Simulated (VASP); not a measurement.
These are PBE GGA with D3 dispersion (Becke-Johnson damping), VASP's PBE PAW potentials (set 64) (plane waves; VASP) values and carry that method's errors.

A VASP calculation is set up with these files.

INCAR:
```
# general
SYSTEM =WSe2 slab of WSe2/Cu
PREC   =Normal
ENCUT  =350
LREAL  =Auto
LASPH  =.True.
SYMPREC=1E-4

# electronic loop
EDIFF  =1E-5
NELM   =100
NELMIN =4
ALGO   =Normal
LMAXMIX=6

# smearing
ISMEAR =0
SIGMA  =0.05

# functional
GGA    =PE
IVDW   =12

# ions
IBRION =2
NSW    =70
ISIF   =2
EDIFFG =-0.03

# output
LWAVE  =.True.
LCHARG =.False.

# other
LDIPOL =.True.
IDIPOL =3
DIPOL  =0.5 0.5 0.5
```

KPOINTS:
```
Automatic mesh
0
Gamma
4 4 1
0 0 0
```

**POSCAR**
```
WSe2 slab of WSe2/Cu
1
    6.5600000000     0.0000000000     0.0000000000
   -3.2800000000     5.6811260000     0.0000000000
    0.0000000000     0.0000000000    18.3436800000
W Se
4 8
Direct
  0.3333330000   0.1666670000   0.5000000000
  0.3333330000   0.6666670000   0.5000000000
  0.8333330000   0.1666670000   0.5000000000
  0.8333330000   0.6666670000   0.5000000000
  0.1666670000   0.3333330000   0.5911400000
  0.1666670000   0.3333330000   0.4088600000
  0.1666670000   0.8333330000   0.5911400000
  0.1666670000   0.8333330000   0.4088600000
  0.6666670000   0.3333330000   0.5911400000
  0.6666670000   0.3333330000   0.4088600000
  0.6666670000   0.8333330000   0.5911400000
  0.6666670000   0.8333330000   0.4088600000
```

POTCAR, in this order: W Se (PBE.64 set). Program: vasp_std.

What will the output report for the number of irreducible k-points (NKPTS), largest plane-wave count, number of space-group operations, FFT grid (NGX, NGY, NGZ)?

```
Item                                          Result
--------------------------------------  ------------
number of irreducible k-points (NKPTS)             4
largest plane-wave count                       10186
number of space-group operations                  12
FFT grid (NGX, NGY, NGZ)                30 × 30 × 84
```

The cell is a thin slab with vacuum, built from WSe2 (2H layered).
